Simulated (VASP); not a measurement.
Input:

```
CELL_PARAMETERS angstrom
      1.41385    -2.40084     0.00000
      1.41385     2.40084     0.00000
      0.00000     0.00000     4.48563
ATOMIC_POSITIONS crystal
  Re 0.33227 0.66773 0.25000
  Re 0.66773 0.33227 0.75000
```

Method: PBE GGA, VASP's PBE PAW potentials (set 64) (plane waves; VASP). Numerical set-up: 480 eV cut-off, 14×14×8 Γ-centred mesh, first-order Methfessel-Paxton smearing of 0.10 eV, potentials Re.

**Question.** Give the stress tensor in GPa (positive for a compressed cell).

**Answer.** 
```
-11.40    0.00    0.00
  0.00   -4.93    0.00
  0.00    0.00   -4.29
```
The pressure is its mean diagonal, -6.87 GPa.

The compound is Re in the hcp structure. This cell was strained or had an atom moved on purpose. Symmetry was kept, so distortions that lower it aren't found.
